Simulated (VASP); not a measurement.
# ThSb2 (P4/nmm) in VASP: a series of runs

Runs on ThSb2. Level: PBEsol. Tasks: single point, relaxation of shape and atoms at fixed volume.

Everything below comes from runs of VASP 6.6.1. Logs are shortened: lines on timing, memory, paths and dates and some standing lists are left out, and cuts for length are marked.

## Step 1: The crystal as given

It takes space group P4/nmm (No. 129, tetragonal). Conventional cell: a = 4.366 Å, b = 4.366 Å, c = 8.994 Å, α = 90.00°, β = 90.00°, γ = 90.00°. Around Th (site symmetry 4mm) lie 9 Sb at 3.18 to 3.31 Å. Sb (site symmetry 4mm) is surrounded by 5 Th at 3.18 to 3.23 Å. Around Sb (site symmetry -4m2) lie 4 Sb at 3.09 Å and 4 Th at 3.31 Å.

The cell comes from a database or a generator and needn't be the stable form of this composition.

## Step 2: Single point, PBEsol

INCAR

```
PREC     = Accurate       # precision mode
ENCUT    = 520            # plane-wave cutoff, eV
EDIFF    = 1E-6           # SCF threshold, eV
ISMEAR   = 0              # smearing method
SIGMA    = 0.05           # smearing width, eV
LREAL    = False          # projectors in reciprocal space
LASPH    = True           # aspherical terms in the spheres
NELM     = 100            # most SCF steps
ALGO     = Normal         # electronic algorithm
ISIF     = 2              # what is computed and relaxed
LWAVE    = False          # write WAVECAR
LCHARG   = False          # write CHGCAR
GGA      = PS             # functional
NBANDS   = 31             # bands
```

KPOINTS

```
Automatic mesh
0
Gamma
  6 6 4
```

POSCAR

```
ThSb2
1.0
    4.3662821631      0.0000000000      0.0000000000
    0.0000000000      4.3662821631      0.0000000000
    0.0000000000      0.0000000000      8.9943898035
Th Sb
2 4
Direct
    0.5000000000      0.0000000000      0.2768757599
    0.0000000000      0.5000000000      0.7231242401
    0.5000000000      0.0000000000      0.6362438359
    0.0000000000      0.5000000000      0.3637561641
    0.0000000000      0.0000000000      0.0000000000
    0.5000000000      0.5000000000      0.0000000000
```

Potentials or basis: VASP PAW PBE potentials, release 64 (Th, Sb).

Run with:

```sh
> cat potpaw_PBE.64/Th/POTCAR potpaw_PBE.64/Sb/POTCAR > POTCAR
> mpirun -np 1 vasp_std > vasp.out
```

OUTCAR:

```text
PREC = Accurate
   ENCUT = 520
   EDIFF = 1E-6
   ISMEAR = 0
   LREAL = False
   LASPH = True
   NELM = 100
   ISIF = 2
   GGA = PS

 ion  position               nearest neighbor table
   1  0.500  0.000  0.277-   4 3.18   4 3.18   4 3.18   4 3.18   3 3.23   6 3.31   6 3.31   5 3.31
                             5 3.31
   2  0.000  0.500  0.723-   3 3.18   3 3.18   3 3.18   3 3.18   4 3.23   5 3.31   6 3.31   6 3.31
                             5 3.31
   3  0.500  0.000  0.636-   2 3.18   2 3.18   2 3.18   2 3.18   1 3.23
   4  0.000  0.500  0.364-   1 3.18   1 3.18   1 3.18   1 3.18   2 3.23
   5  0.000  0.000  0.000-   6 3.09   6 3.09   6 3.09   6 3.09   2 3.31   1 3.31   1 3.31   2 3.31

   6  0.500  0.500  0.000-   5 3.09   5 3.09   5 3.09   5 3.09   2 3.31   2 3.31   1 3.31   1 3.31

  LATTYP: Found a simple tetragonal cell.
 ALAT       =     4.3662821631
 C/A-ratio  =     2.0599653132

  Lattice vectors:

 A1 = (   4.3662821631,   0.0000000000,   0.0000000000)
 A2 = (   0.0000000000,   4.3662821631,   0.0000000000)
 A3 = (   0.0000000000,   0.0000000000,   8.9943898035)

Analysis of symmetry for initial positions (statically):
=====================================================================
 Subroutine PRICEL returns:
 Original cell was already a primitive cell.

 Routine SETGRP: Setting up the symmetry group for a
 simple tetragonal supercell.

 Subroutine GETGRP returns: Found 16 space group operations
 (whereof  8 operations were pure point group operations)
 out of a pool of 16 trial point group operations.

The static configuration has the point symmetry D_2d.
 The point group associated with its full space group is D_4h.

Analysis of symmetry for dynamics (positions and initial velocities):
=====================================================================
 Subroutine PRICEL returns:
 Original cell was already a primitive cell.

 Routine SETGRP: Setting up the symmetry group for a
 simple tetragonal supercell.

 Subroutine GETGRP returns: Found 16 space group operations
 (whereof  8 operations were pure point group operations)
 out of a pool of 16 trial point group operations.

The dynamic configuration has the point symmetry D_2d.
 The point group associated with its full space group is D_4h.

 Subroutine INISYM returns: Found 16 space group operations
 (whereof  8 operations are pure point group operations),
 and found     1 'primitive' translations

----------------------------------------------------------------------------------------

                                     Primitive cell

  volume of cell :     171.4728

  direct lattice vectors                    reciprocal lattice vectors
     4.366282163  0.000000000  0.000000000     0.229027800  0.000000000  0.000000000
     0.000000000  4.366282163  0.000000000     0.000000000  0.229027800  0.000000000
     0.000000000  0.000000000  8.994389804     0.000000000  0.000000000  0.111180416

  length of vectors
     4.366282163  4.366282163  8.994389804     0.229027800  0.229027800  0.111180416

  position of ions in fractional coordinates (direct lattice)
     0.500000000  0.000000000  0.276875760
     0.000000000  0.500000000  0.723124240
     0.500000000  0.000000000  0.636243836
     0.000000000  0.500000000  0.363756164
     0.000000000  0.000000000  0.000000000
     0.500000000  0.500000000  0.000000000

  ion indices of the primitive-cell ions
   primitive index   ion index
                 1           1
                 2           2
                 3           3
                 4           4
                 5           5
                 6           6

----------------------------------------------------------------------------------------

 KPOINTS: Automatic mesh

Automatic generation of k-mesh.
 Grid dimensions read from file:
 generate k-points for:    6    6    4

 Generating k-lattice:

  Cartesian coordinates                     Fractional coordinates (reciprocal lattice)
     0.038171300  0.000000000  0.000000000     0.166666667  0.000000000  0.000000000
     0.000000000  0.038171300  0.000000000     0.000000000  0.166666667  0.000000000
     0.000000000  0.000000000  0.027795104     0.000000000  0.000000000  0.250000000

  Length of vectors
     0.038171300  0.038171300  0.027795104

  Shift w.r.t. Gamma in fractional coordinates (k-lattice)
     0.000000000  0.000000000  0.000000000

 Subroutine IBZKPT returns following result:
 ===========================================

 Found     30 irreducible k-points:

 Following reciprocal coordinates:
            Coordinates               Weight
  0.000000  0.000000  0.000000      1.000000
  0.166667  0.000000  0.000000      4.000000
  0.333333  0.000000  0.000000      4.000000
  0.500000  0.000000  0.000000      2.000000
  0.166667  0.166667  0.000000      4.000000
  0.333333  0.166667  0.000000      8.000000
[... 16 lines left out ...]
  0.333333  0.000000  0.500000      4.000000
  0.500000  0.000000  0.500000      2.000000
 [... further k-points ...]
   k-points           NKPTS =     30   k-points in BZ     NKDIM =     30   number of bands    NBANDS=     31
   number of dos      NEDOS =    301   number of ions     NIONS =      6
   total plane-waves  NPLWV =  71680
   dimension x,y,z NGX =    32 NGY =   32 NGZ =   70
   dimension x,y,z NGXF=    64 NGYF=   64 NGZF=  140
   ions per type =               2   4
   NGX,Y,Z   is equivalent  to a cutoff of  12.18, 12.18, 12.94 a.u.
   NGXF,Y,Z  is equivalent  to a cutoff of  24.37, 24.37, 25.88 a.u.
 SYSTEM =  unknown system
   PREC   = accura    normal or accurate (medium, high low for compatibility)
   ISTART =      0    job   : 0-new  1-cont  2-samecut
   ICHARG =      2    charge: 1-file 2-atom 10-const
   ISPIN  =      1    spin polarized calculation?
   LNONCOLLINEAR =      F non collinear calculations
   LSORBIT =      F    spin-orbit coupling
   LASPH  =      T    aspherical Exc in radial PAW
   ENCUT  =  520.0 eV  38.22 Ry    6.18 a.u.   8.12  8.12 16.72*2*pi/ulx,y,z
   NELM   =    100;   NELMIN=  2; NELMDL= -5     # of ELM steps
   EDIFF  = 0.1E-05   stopping-criterion for ELM
   LREAL  =      F    real-space projection
   EDIFFG = 0.1E-04   stopping-criterion for IOM
   NSW    =      0    number of steps for IOM
   IBRION =     -1    ionic relax: 0-MD 1-quasi-New 2-CG
   NFREE  =      0    steps in history (QN), initial steepest desc. (CG)
   ISIF   =      2    stress and relaxation
   ISYM   =      2    0-nonsym 1-usesym 2-fastsym
   POTIM  = 0.5000    time-step for ionic-motion
   TEBEG  =    0.0;   TEEND  =   0.0 temperature during run
   PSTRESS=    0.0 pullay stress
   NELECT =      44.0000    total number of electrons
   NUPDOWN=      -1.0000    fix difference up-down
   EMIN   =  10.00;   EMAX   =-10.00  energy-range for DOS
   EFERMI =   0.00;   METHOD = LEGACY
   ISMEAR =     0;   SIGMA  =   0.05  broadening in eV -4-tet -1-fermi 0-gaus
   EFERMI_NEDOS =   21; number of points for ismear=-14 and -15
   IALGO  =     38    algorithm
   IMIX   =      4    mixing-type and parameters
     AMIX     =   0.40;   BMIX     =  1.00
     AMIX_MAG =   1.60;   BMIX_MAG =  1.00
  volume/ion in A,a.u.               =      28.58       192.86
  Fermi-wavevector in a.u.,A,eV,Ry     =   1.040305  1.965891 14.724690  1.082234
  Thomas-Fermi vector in A             =   2.174875
   LORBIT       =      0    0 simple, 1 ext, 2 COOP (PROOUT), +10 PAW based schemes
   GGA     = PS    functional components
   LHFCALC =     F    Hartree Fock is set to
   AEXX    =    0.0000 exact exchange contribution
   IVDW    =     0    specifies the selected vdW correction
   LEPSILON=     F    determine dielectric tensor
   LRPA    =     F    only Hartree local field effects (RPA)
 non-spin polarized calculation
 Gauss-broadening in eV      SIGMA  =   0.05
  energy-cutoff  :      520.00
  volume of cell :      171.47
 maximum number of plane-waves:      4672
   NGX = 17   NGY = 17   NGZ = 33

 number of electron      43.9999998 magnetization

 Free energy of the ion-electron system (eV)
  ---------------------------------------------------
  ext. energy  EPLUGINS =         0.00000000
  ---------------------------------------------------
  free energy    TOTEN  =       -39.20309164 eV

  energy without entropy =      -39.19789309  energy(sigma->0) =      -39.20049237

 E-fermi :   7.7602     XC(G=0): -10.5031

 val. band max:        7.7367544744   @ k =   0.3333   0.1667   0.2500
 cond. band min:       7.7783929810   @ k =   0.0000   0.0000   0.2500
 fundamental gap:      0.0416385066
 Fermi energy:         7.7601902013

 k-point     1 :       0.0000    0.0000    0.0000
  band No.  band energies     occupation
      1     -31.8211      2.00000
      2     -31.8188      2.00000
      3     -10.0332      2.00000
      4      -9.8216      2.00000
      5      -9.7130      2.00000
      6      -9.7130      2.00000
[... 23 lines left out ...]
     30       9.7472      0.00000
     31       9.8068      0.00000

 k-point     2 :       0.1667    0.0000    0.0000
  band No.  band energies     occupation
      1     -31.8194      2.00000
      2     -31.8173      2.00000
      3     -10.0052      2.00000
      4      -9.8296      2.00000
      5      -9.7905      2.00000
      6      -9.7784      2.00000
[... 23 lines left out ...]
     30       9.8830      0.00000
     31      10.0080      0.00000

 k-point     3 :       0.3333    0.0000    0.0000
  band No.  band energies     occupation
      1     -31.8158      2.00000
      2     -31.8146      2.00000
      3      -9.9663      2.00000
      4      -9.9652      2.00000
      5      -9.9248      2.00000
      6      -9.8262      2.00000
[... 703 lines left out ...]
     30      10.0274      0.00000
     31      10.1149      0.00000

 k-point    24 :       0.5000    0.0000    0.5000
  band No.  band energies     occupation
      1     -31.8136      2.00000
      2     -31.8136      2.00000
      3     -10.0590      2.00000
      4     -10.0590      2.00000
      5      -9.8458      2.00000
      6      -9.8458      2.00000
[... 23 lines left out ...]
     30      10.0872      0.00000
     31      10.1966      0.00000

 [... further k-points ...]

------------------------ aborting loop because EDIFF is reached ----------------------------------------

  FORCE on cell =-STRESS in cart. coord.  units (eV):
  Direction    XX          YY          ZZ          XY          YZ          ZX
  --------------------------------------------------------------------------------------
  -------------------------------------------------------------------------------------
  Total        0.2478182      0.2478182      0.1990867      0.0000000      0.0000000      0.0000000
  in kB        2.3155196      2.3155196      1.8601907      0.0000000      0.0000000      0.0000000
  external PRESSURE =       2.1637433 kB  Pullay stress =       0.0000000 kB

 VOLUME and BASIS-vectors are now :
 -----------------------------------------------------------------------------
  energy-cutoff  :      520.00
  volume of cell :      171.47
      direct lattice vectors                 reciprocal lattice vectors
     4.366282163  0.000000000  0.000000000     0.229027800  0.000000000  0.000000000
     0.000000000  4.366282163  0.000000000     0.000000000  0.229027800  0.000000000
     0.000000000  0.000000000  8.994389804     0.000000000  0.000000000  0.111180416

 POSITION                                       TOTAL-FORCE (eV/Angst)
 -----------------------------------------------------------------------------------
      2.18314      0.00000      2.49033         0.000000      0.000000     -0.028614
      0.00000      2.18314      6.50406        -0.000000      0.000000      0.028614
      2.18314      0.00000      5.72263        -0.000000      0.000000     -0.013503
      0.00000      2.18314      3.27176        -0.000000     -0.000000      0.013503
      0.00000      0.00000      0.00000        -0.000000     -0.000000      0.000000
      2.18314      2.18314      0.00000         0.000000      0.000000      0.000000
 -----------------------------------------------------------------------------------
    total drift:                                0.000000     -0.000000     -0.000000

  FREE ENERGIE OF THE ION-ELECTRON SYSTEM (eV)
  ---------------------------------------------------
  free  energy   TOTEN  =       -39.2030916367 eV

  energy  without entropy=      -39.1978930934  energy(sigma->0) =      -39.20049237
```

It took 2.6 min on 1 thread of Intel Xeon Platinum 8488C (Sapphire Rapids), shared host; peak memory 0.34 GiB.

Results:

```
Free energy            : -39.2031 eV
Pressure               : 0.2 GPa
Largest force          : 0.029 eV/Å
Band gap on the k mesh : none (metal or under the smearing width)
```

Forces in eV/Å, atoms in the order of the input:
```
Th   0.000  0.000 -0.029
Th   0.000  0.000  0.029
Sb   0.000  0.000 -0.014
Sb   0.000  0.000  0.014
Sb   0.000  0.000  0.000
Sb   0.000  0.000  0.000
```

Caveat: the PAW data sets were made with another functional, which shifts forces and pressure a little; spin-orbit coupling is left out, which moves the levels of the heavy elements.

## Step 3: Relaxation of shape and atoms at fixed volume, PBEsol

INCAR

```
PREC     = Accurate       # precision mode
ENCUT    = 600            # plane-wave cutoff, eV
EDIFF    = 1E-6           # SCF threshold, eV
ISMEAR   = 0              # smearing method
SIGMA    = 0.05           # smearing width, eV
LREAL    = F              # projectors in reciprocal space
LASPH    = T              # aspherical terms in the spheres
NELM     = 100            # most SCF steps
ALGO     = Normal         # electronic algorithm
ISIF     = 4              # what is computed and relaxed
LWAVE    = F              # write WAVECAR
LCHARG   = F              # write CHGCAR
GGA      = PS             # functional
IBRION   = 2              # ionic algorithm
NSW      = 60             # ionic steps
EDIFFG   = -0.01          # ionic threshold
```

KPOINTS

```
regular mesh
0
Gamma
  6 6 4
```

POSCAR

```
ThSb2
1.0
    4.3431291668      0.0000000000      0.0000000000
    0.0000000000      4.3431291668      0.0000000000
    0.0000000000      0.0000000000      9.0905426662
Th Sb
2 4
Direct
    0.5000000000      0.0000000000      0.2771556187
    0.0000000000      0.5000000000      0.7228443813
    0.5000000000      0.0000000000      0.6326880428
    0.0000000000      0.5000000000      0.3673119572
    0.0000000000      0.0000000000      0.0000000000
    0.5000000000      0.5000000000      0.0000000000
```

Potentials or basis: VASP PAW PBE potentials, release 64 (Th, Sb).

Run with:

```sh
> cat potpaw_PBE.64/Th/POTCAR potpaw_PBE.64/Sb/POTCAR > POTCAR
> mpirun -np 1 vasp_std > vasp.out
```

It took 11 min on 1 thread of Intel Xeon Platinum 8488C (Sapphire Rapids), shared host; peak memory 0.44 GiB.

The run converged. Its results:

| Quantity | Value |
| --- | --- |
| Free energy | -39.2035 eV |
| Energy gained by relaxing | 1.0 meV/atom |
| Ionic steps | 8 |
| Pressure after relaxing | 0.2 GPa |
| Largest force after relaxing | 0.010 eV/Å |
| Band gap on the k mesh | none (metal or under the smearing width) |

Forces in eV/Å, atoms in the order of the input:
```
Th   0.000  0.000 -0.007
Th   0.000  0.000  0.007
Sb   0.000  0.000  0.010
Sb   0.000  0.000 -0.010
Sb   0.000  0.000  0.000
Sb   0.000  0.000  0.000
```

The path:
| step | energy change (eV) | largest force (eV/Å) | pressure (GPa) | volume (Å³) |
| --- | --- | --- | --- | --- |
| 1 | 0.0000 | 0.1133 | 0.34 | 171.47 |
| 2 | -0.0037 | 0.0706 | 0.28 | 171.47 |
| 3 | -0.0042 | 0.0839 | 0.25 | 171.47 |
| 4 | -0.0050 | 0.0553 | 0.25 | 171.47 |
| 5 | -0.0053 | 0.0329 | 0.26 | 171.47 |
| 6 | -0.0055 | 0.0248 | 0.26 | 171.47 |
| 7 | -0.0058 | 0.0028 | 0.25 | 171.47 |
| 8 | -0.0059 | 0.0098 | 0.23 | 171.47 |

Final structure:
```cif
data_structure
_symmetry_space_group_name_H-M 'P 1'
_symmetry_Int_Tables_number 1
_cell_length_a 4.3641
_cell_length_b 4.3641
_cell_length_c 9.0033
_cell_angle_alpha 90.000
_cell_angle_beta 90.000
_cell_angle_gamma 90.000
_cell_volume 171.47
loop_
_atom_site_label
_atom_site_type_symbol
_atom_site_fract_x
_atom_site_fract_y
_atom_site_fract_z
_atom_site_occupancy
Th1 Th 0.50000 0.00000 0.27632 1
Th2 Th 0.00000 0.50000 0.72368 1
Sb1 Sb 0.50000 0.00000 0.63521 1
Sb2 Sb 0.00000 0.50000 0.36479 1
Sb3 Sb 0.00000 0.00000 0.00000 1
Sb4 Sb 0.50000 0.50000 0.00000 1
```

Levels at points of the mesh, in eV from the Fermi level:
| k point | band 20 | band 21 | band 22 | band 23 | band 24 | band 25 |
| --- | --- | --- | --- | --- | --- | --- |
| (0.00, 0.00, 0.00) | -0.30 | -0.03 | -0.03 | 0.61 | 1.51 | 1.51 |
| (0.50, 0.00, 0.00) | -1.27 | -0.80 | -0.80 | -0.53 | -0.53 | 1.77 |
| (0.50, 0.50, 0.00) | -1.93 | -0.53 | -0.53 | 1.67 | 1.67 | 2.22 |
| (0.00, 0.00, 0.50) | -0.68 | 0.08 | 0.08 | 0.25 | 0.93 | 1.59 |
| (0.50, 0.00, 0.50) | -1.28 | -1.01 | -1.01 | 0.23 | 0.23 | 1.73 |
| (0.50, 0.50, 0.50) | -1.04 | -0.52 | -0.52 | 1.74 | 1.74 | 1.84 |

Caveat: the PAW data sets were made with another functional, which shifts forces and pressure a little; spin-orbit coupling is left out, which moves the levels of the heavy elements.

(Continued in part 2 of 2.)
